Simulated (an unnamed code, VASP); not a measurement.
# Cross-check of Si between VASP and the unnamed code

Aim: how closely do two programs agree when they are given the same cell, functional and k mesh? The start cell is built, not measured: Ordered cell of the SiGe line on the Si structure.

Program: the unnamed code. Level of theory: plane waves, with VASP 6.6.1 beside it; single point at PBEsol and single point at LDA. Results are calculated unless marked as measured.

### Step 1. The structure

It takes space group Fd-3m (No. 227, cubic). Conventional cell: a = 5.431 Å, b = 5.431 Å, c = 5.431 Å, α = 90.00°, β = 90.00°, γ = 90.00°. Nearest to Si lie 4 Si at 2.35 Å. Ordered cell of the SiGe line on the Si structure.

### Step 2. VASP: single point, PBEsol

With cell and atoms fixed, the geometry can't cause a difference; cores, projectors, grids and the points listed under the comparison can.

Lines of VASP's logs that name or quote its potential files are left out.

Contents of INCAR:

```
SYSTEM = Si
PREC = Accurate
ENCUT = 400
EDIFF = 1E-05
NELM = 100
ISMEAR = 0
SIGMA = 0.05
LREAL = .FALSE.
ALGO = Normal
GGA = PS
NBANDS = 24
LORBIT = 11
LWAVE = .FALSE.
LCHARG = .FALSE.
KPAR = 8
NCORE = 2
```

Contents of POSCAR:

```
Si
1.0
    5.4309600000      0.0000000000      0.0000000000
    0.0000000000      5.4309600000      0.0000000000
    0.0000000000      0.0000000000      5.4309600000
Si
8
Direct
    0.5000000000      0.0000000000      0.5000000000
    0.2500000000      0.2500000000      0.2500000000
    0.5000000000      0.5000000000      0.0000000000
    0.2500000000      0.7500000000      0.7500000000
    0.0000000000      0.0000000000      0.0000000000
    0.7500000000      0.2500000000      0.7500000000
    0.0000000000      0.5000000000      0.5000000000
    0.7500000000      0.7500000000      0.2500000000
```

Contents of KPOINTS:

```
Automatic mesh
0
Gamma
4 4 4
0 0 0
```

PAW data sets: Si (PBE family, release 64).

Command:

```sh
$ mpirun -np 16 vasp_std
```

Numbers of over 12 decimals in the logs are rounded to 6 here.

Log:

```text
[banner, memory and clock lines left out]
running   16 mpi-ranks, on    1 nodes
 distrk:  each k-point on    2 cores,    8 groups
 distr:  one band on    2 cores,    1 groups

 POSCAR found type information on POSCAR Si
 POSCAR found :  1 types and       8 ions
|                                                                             |
|               ----> ADVICE to this user running VASP <----                  |
|                                                                             |
|     You enforced a specific xc type in the INCAR file but a different       |
|     [... a line on the potential file left out ...]
|     I HOPE YOU KNOW WHAT YOU ARE DOING!                                     |
|                                                                             |

 LDA part: xc-table for (Slater+PW92), standard interpolation
 POSCAR, INCAR and KPOINTS ok, starting setup
 FFT: planning ... GRIDC
 FFT: planning ... GRID_SOFT
 FFT: planning ... GRID
 WAVECAR not read
 entering main loop
       N       E                     dE             d eps       ncg     rms          rms(c)
DAV:   1     0.565759303099E+02    0.56576E+02   -0.10304E+04   480   0.874E+02
DAV:   2    -0.423561377992E+02   -0.98932E+02   -0.91034E+02   656   0.139E+02
DAV:   3    -0.467767957430E+02   -0.44207E+01   -0.43721E+01   640   0.285E+01
DAV:   4    -0.468479215747E+02   -0.71126E-01   -0.71072E-01   584   0.471E+00
DAV:   5    -0.468496744810E+02   -0.17529E-02   -0.17513E-02   640   0.637E-01    0.994E+00
DAV:   6    -0.462304746107E+02    0.61920E+00   -0.29481E-01   536   0.212E+00    0.598E+00
DAV:   7    -0.459489769198E+02    0.28150E+00   -0.57245E-01   536   0.303E+00    0.354E-01
DAV:   8    -0.459511320942E+02   -0.21552E-02   -0.32804E-02   552   0.837E-01    0.127E-01
DAV:   9    -0.459513371266E+02   -0.20503E-03   -0.92699E-04   616   0.152E-01    0.114E-01
DAV:  10    -0.459514360955E+02   -0.98969E-04   -0.24930E-04   536   0.705E-02    0.624E-02
DAV:  11    -0.459514375801E+02   -0.14846E-05   -0.54120E-06   376   0.121E-02
   1 F= -.45951438E+02 E0= -.45951438E+02  d E =-.687345E-13
```

From OUTCAR (step 2):

```text
ion  position               nearest neighbor table
   1  0.500  0.000  0.500-   2 2.35   4 2.35   6 2.35   8 2.35
   2  0.250  0.250  0.250-   1 2.35   3 2.35   5 2.35   7 2.35
   3  0.500  0.500  0.000-   2 2.35   4 2.35   6 2.35   8 2.35
   4  0.250  0.750  0.750-   1 2.35   3 2.35   5 2.35   7 2.35
   5  0.000  0.000  0.000-   2 2.35   4 2.35   6 2.35   8 2.35
   6  0.750  0.250  0.750-   1 2.35   3 2.35   5 2.35   7 2.35
   7  0.000  0.500  0.500-   2 2.35   4 2.35   6 2.35   8 2.35
   8  0.750  0.750  0.250-   1 2.35   3 2.35   5 2.35   7 2.35

  LATTYP: Found a simple cubic cell.
 ALAT       =     5.4309600000

 Subroutine GETGRP returns: Found 48 space group operations
 (whereof 24 operations were pure point group operations)

The static configuration has the point symmetry T_d .
 The point group associated with its full space group is O_h .

 Found     10 irreducible k-points:

   k-points           NKPTS =     10   k-points in BZ     NKDIM =     10   number of bands    NBANDS=     24

   dimension x,y,z NGX =    36 NGY =   36 NGZ =   36
   dimension x,y,z NGXF=    72 NGYF=   72 NGZF=   72

   ENCUT  =  400.0 eV  29.40 Ry    5.42 a.u.   8.86  8.86  8.86*2*pi/ulx,y,z

   NELECT =      32.0000    total number of electrons

 k-points in reciprocal lattice and weights: Automatic mesh
   0.00000000  0.00000000  0.00000000       0.016
   0.25000000  0.00000000  0.00000000       0.094
   0.50000000  0.00000000  0.00000000       0.047
   0.25000000  0.25000000  0.00000000       0.188
   0.50000000  0.25000000  0.00000000       0.188
   0.50000000  0.50000000  0.00000000       0.047
   0.25000000  0.25000000  0.25000000       0.125
   0.50000000  0.25000000  0.25000000       0.188
   0.50000000  0.50000000  0.25000000       0.094
   0.50000000  0.50000000  0.50000000       0.016

 average (electrostatic) potential at core
       1 -83.0343       2 -83.0343       3 -83.0343       4 -83.0343       5 -83.0343
       6 -83.0343       7 -83.0343       8 -83.0343

 E-fermi :   6.0463

 k-point     1 :       0.0000    0.0000    0.0000
  band No.  band energies     occupation
    ...
     12       2.9164      2.00000
     13       2.9164      2.00000
     14       5.7911      2.00000
     15       5.7911      2.00000
     16       5.7911      2.00000
     17       6.3793      0.00000
     18       6.3793      0.00000
     19       6.3793      0.00000
     20       6.3793      0.00000
     21       6.3793      0.00000
    ...

 k-point     2 :       0.2500    0.0000    0.0000
  band No.  band energies     occupation
    ...
     12       3.1629      2.00000
     13       3.1629      2.00000
     14       4.4541      2.00000
     15       4.9725      2.00000
     16       4.9725      2.00000
     17       6.2937      0.00000
     18       7.2077      0.00000
     19       7.6614      0.00000
     20       7.6614      0.00000
     21       7.6614      0.00000
    ...

 k-point     3 :       0.5000    0.0000    0.0000
  band No.  band energies     occupation
    ...
     12       2.2715      2.00000
     13       3.8824      2.00000
     14       3.8824      2.00000
     15       3.8824      2.00000
     16       3.8824      2.00000
     17       6.8239      0.00000
     18       6.8239      0.00000
     19       8.8147      0.00000
     20       8.8147      0.00000
     21       9.9631      0.00000
    ...

  Total        0.2639004      0.2639004      0.2639004     -0.0000000     -0.0000000      0.0000000
  in kB        2.6394951      2.6394951      2.6394951     -0.0000000     -0.0000000      0.0000000
  external PRESSURE =       2.6394951 kB  Pullay stress =       0.0000000 kB

  energy-cutoff  :      400.00
  volume of cell :      160.19
      direct lattice vectors                 reciprocal lattice vectors
     5.430960000  0.000000000  0.000000000     0.184129509  0.000000000  0.000000000
     0.000000000  5.430960000  0.000000000     0.000000000  0.184129509  0.000000000
     0.000000000  0.000000000  5.430960000     0.000000000  0.000000000  0.184129509

 POSITION                                       TOTAL-FORCE (eV/Angst)
 -----------------------------------------------------------------------------------
      2.71548      0.00000      2.71548         0.000000     -0.000000      0.000000
      1.35774      1.35774      1.35774        -0.000000      0.000000     -0.000000
      2.71548      2.71548      0.00000         0.000000     -0.000000      0.000000
      1.35774      4.07322      4.07322         0.000000      0.000000     -0.000000
      0.00000      0.00000      0.00000        -0.000000     -0.000000      0.000000
      4.07322      1.35774      4.07322        -0.000000      0.000000     -0.000000
      0.00000      2.71548      2.71548         0.000000      0.000000      0.000000
      4.07322      4.07322      1.35774        -0.000000      0.000000      0.000000
 -----------------------------------------------------------------------------------
    total drift:                               -0.000000      0.000000      0.000000

  FREE ENERGIE OF THE ION-ELECTRON SYSTEM (eV)
  ---------------------------------------------------
  free  energy   TOTEN  =       -45.9514375801 eV

  energy  without entropy=      -45.9514375801  energy(sigma->0) =      -45.95143758

 total charge
# of ion       s       p       d       tot
------------------------------------------
    1        0.752   0.939   0.000   1.691
    2        0.752   0.939   0.000   1.691
    3        0.752   0.939   0.000   1.691
    4        0.752   0.939   0.000   1.691
    5        0.752   0.939   0.000   1.691
    6        0.752   0.939   0.000   1.691
    7        0.752   0.939   0.000   1.691
    8        0.752   0.939   0.000   1.691
--------------------------------------------------
tot          6.014   7.515   0.000  13.529

[... 3 further parts left out ...]
```

The run ends at a pressure of 0.26 GPa.

### Step 3. The unnamed code: single point, PBEsol

The unnamed code runs on its default PAW (the set named soft_2) files.

The same cell, functional, mesh and smearing now go to the unnamed code, which takes its cutoff from its data sets.

Contents of input.yaml:

```yaml
crystal:
  lattice:
    - [5.43096, 0.0, 0.0]
    - [0.0, 5.43096, 0.0]
    - [0.0, 0.0, 5.43096]
  atoms:
    - { symbol: Si, position: [0.5, 0.0, 0.5] }
    - { symbol: Si, position: [0.25, 0.25, 0.25] }
    - { symbol: Si, position: [0.5, 0.5, 0.0] }
    - { symbol: Si, position: [0.25, 0.75, 0.75] }
    - { symbol: Si, position: [0.0, 0.0, 0.0] }
    - { symbol: Si, position: [0.75, 0.25, 0.75] }
    - { symbol: Si, position: [0.0, 0.5, 0.5] }
    - { symbol: Si, position: [0.75, 0.75, 0.25] }
hamiltonian:
  xc: pbesol
  pseudopotentials: { kind: paw }
kpoints:
  mp_grid: { grid: [4, 4, 4] }
scf:
  occupations: { method: gaussian, width: 0.05 }
  n_extra_bands: 6
output:
  forces: true
  stress: true
  eigenvalues: true
```

Command:

```sh
$ dft run input.yaml --threads 4 --pin off --max-ram 9216MiB --backend cpu --events-out ev --progress --plain --runs-dir out
```

Log:

```text
scf.n_extra_bands = 6 over 16 filled bands (N_el = 32.0): the run solves 22 bands
Engine: dft, x86_64-unknown-linux-gnu
Pseudopotentials: kind: paw
Pseudopotential: Si, paw, valence charge 4, recommended cutoff 420 eV (normal), Si.paw
Functional definition: PBEsol
  exchange = pbesol_x
  correlation = pbesol_c
Crystal: 8 atoms, lattice volume = 160.188 Å³
Basis set: ecut = 420 eV, 3119 PW (Γ), exchange–correlation on 80×80×80 points (8 copies of the dense FFT grid, shifted against one another)
Bands: 22, of which v1, the nominal top of the filled ones, is band 16 counted from 1 (15 counted from 0)
Symmetry: 192 space group operations
Space group: Fd-3m (ITA 227), of the structure as read, at distance tolerance 5.4e-5 Å
k-points: 10 of 64
Non-local potential: Si, projectors of the file, l = 0: 2, l = 1: 2, l = 2: 2
PAW form: soft (Blöchl's): semilocal exchange-correlation on the pseudo side does not see the compensation charge
PAW frozen core: Si, regenerated for the run's functional, and the local potential with it (the file was generated under x = pbe(κ = 0.804, μ = 0.219515), c = pbe(β = 0.066725))
PAW one-centre angular grid: Si, 110 points (default); XC on 64 Gauss nodes
Initial density: superposition of atomic densities (neutral atoms: chi_scale 0, normalization atom), corrected by the library's trained network
Initial wavefunctions: pseudopotential atomic-orbital guess
Functional: x = pbesol(κ = 0.804, μ = 0.123457), c = pbesol(β = 0.046)
SCF iter   1: F=—  HF=-4971.919367 eV  |F-HF|=—  |Δ(HF+E_count)|=         —  Δρ=2.72e-3  dr2=1.32e-2  ethr=1.77e-3  ⟨swp⟩=6.9  Hψ=1236  notcnv=0
preconditioner: auto → Resta (q_TF=auto, 2.086 Å⁻¹)  ε∞=5.8  [insulator: Δε(μ)=0.487 eV  Ē_g=7.547 eV  σ=0.050 eV  W_gap=1.00  n_scr=26 (ndim 8)  ℏωp=16.6 eV  f_vac=0.000  D(μ)=0.00/eV (n_scr^D=0)  ε∞_Penn≈5.8]
SCF iter   2: F=—  HF=-4971.918574 eV  |F-HF|=—  |Δ(HF+E_count)|=   7.94e-4  Δρ=1.50e-3  dr2=4.46e-3  ethr=4.11e-5  ⟨swp⟩=1.7  Hψ=359  notcnv=0
SCF iter   3: F=—  HF=-4971.917909 eV  |F-HF|=—  |Δ(HF+E_count)|=   6.64e-4  Δρ=1.60e-4  dr2=6.20e-5  ethr=1.39e-5  ⟨swp⟩=2.0  Hψ=364  notcnv=0
SCF iter   4: F=—  HF=-4971.917846 eV  |F-HF|=—  |Δ(HF+E_count)|=   6.34e-5  Δρ=5.08e-5  dr2=2.33e-6  ethr=1.94e-7  ⟨swp⟩=2.8  Hψ=387  notcnv=0
iter 5 did not close the SCF: its close was put off for the readings that it lacked (scf_convergence_deferred on its scf_iter line)
SCF iter   5: F=-4971.917848 eV  HF=-4971.917848 eV  |F-HF|=3.45e-8  |Δ(HF+E_count)|=   1.48e-6  Δρ=7.74e-6  dr2=5.88e-8  ethr=7.27e-9  ⟨swp⟩=2.5  Hψ=318  notcnv=0
SCF iter   6: F=-4971.917848 eV  HF=-4971.917848 eV  |F-HF|=3.67e-10  |Δ(HF+E_count)|=   4.30e-8  Δρ=5.95e-7  dr2=4.17e-10  ethr=1.84e-10  ⟨swp⟩=6.0  Hψ=992  notcnv=0
SCF 1 converged in 6 iterations: F = -4971.917848 eV  dr2 = 4.17e-10
  greatest PAW one-centre occupation: 0.637 electrons in one spin orbital (limit 2), on the Si atom at site 7 (counted from 0), in its partial waves of l = 0
SCF converged after 6 iterations
Free energy (F): -4971.917848 eV
Harris-Foulkes:  -4971.917848 eV  (|F-HF|=3.67e-10)
Internal energy: -4971.917848 eV  (E = F + TS)
E sigma→0 (E₀):  -4971.917848 eV
Fermi energy:    6.434548 eV
--- Per-component energies (eV) ---
  E_band       = 35.130551
  E_kinetic    = 322.401027
  E_local      = -218.555255  (includes V_loc(G=0)·N_el)
  E_nonlocal   = 208.485028
  E_hartree    = 58.599261
  E_xc         = -437.409601
  E_vxc        = -374.617214  (∫ρ·V_xc dr)
  E_paw        = -3991.607354  (= ΣΔE_a)
  E_vpaw       = -19.781475  (= ΣTr[D̂ρ^β])
  E_aug_tail   = 0.000047  (compensation charges beyond the density's cutoff)
  E_ewald      = -914.083487
  E_core_change = 0.252485  (= ΣΔE_core)
  E_smearing   = -0.000000  (= −TS)
  E_closure    = -0.000000  (closes the sum)
  Σ components = -4971.917848   (vs F -4971.917848, Δ=0.00e0)
--- Forces (eV/Å), atoms counted from 1 ---
  atom   1  Si    -0.00000000     0.00000000     0.00000000
  atom   2  Si     0.00000000     0.00000000    -0.00000000
  atom   3  Si    -0.00000000     0.00000000    -0.00000000
  atom   4  Si     0.00000000     0.00000000     0.00000000
  atom   5  Si    -0.00000000     0.00000000     0.00000000
  atom   6  Si    -0.00000000     0.00000000    -0.00000000
  atom   7  Si     0.00000000    -0.00000000    -0.00000000
  atom   8  Si    -0.00000000    -0.00000000     0.00000000
  max |Σ_I F_I| component: 4.19e-17 eV/Å
--- Stress (GPa, compression-positive) ---
        0.161277       0.000000      -0.000000
        0.000000       0.161277      -0.000000
        0.000000      -0.000000       0.161277
  P = ⅓ Tr σ = 0.1613 GPa (1.613 kbar)
--- Band table (eV; the first three rows and the last of 10) ---
  k-point 0: bands = [... 12 lower, 3.3105, 6.1827, 6.1827, 6.1827, 6.7762, 6.7762, 6.7762, 6.7762, ... 2 higher]
  k-point 1: bands = [... 12 lower, 3.5569, 4.8441, 5.3653, 5.3653, 6.6898, 7.6044, 8.0565, 8.0565, ... 2 higher]
  k-point 2: bands = [... 12 lower, 4.2760, 4.2760, 4.2760, 4.2760, 7.2192, 7.2192, 9.2097, 9.2097, ... 2 higher]
  k-point 9: bands = [... 12 lower, 4.9795, 4.9795, 4.9795, 4.9795, 7.6449, 7.6449, 7.6449, 7.6449, ... 2 higher]
```

The job ended after 0.45 s (4 threads of AMD EPYC 9R45, shared host; peak memory 0.5 GiB; 1.1 s of CPU time).

The run ends at a pressure of 0.16 GPa.

### Step 4. Differences

Known differences besides the potentials themselves: the cutoff is 420 eV in the unnamed code and 400 eV in VASP; the unnamed code makes its cores anew for this functional, VASP keeps those of its PBE data sets; VASP leaves aspherical gradient terms in its spheres out (LASPH is not set), the unnamed code keeps them. Total energies have different zeros and are not compared.

Both answers:

```tsv
quantity	unnamed code	VASP	difference
pressure (GPa)	0.16	0.26	-0.10
gap on the k mesh (eV)	0.507	0.503	+0.005
```

A gap on the mesh is an upper bound, since the band edges may lie between its points. The unnamed code's pressure holds a Pulay correction of 0.03 GPa; VASP's holds none.

[end of part 1 of 2]

[Lines on the potential files, build, host, timing and source positions are cut from VASP's logs without a mark.]

[Logs are printed without paths, hosts, clocks, repeated set-up lines and the standing remarks that a program may print on its own settings, such as how far it seeks lower states.]

[Hosts, paths, dates, database ids (printed as entryN), source tags and the programs' standing remarks are cut or masked in the printed files.]
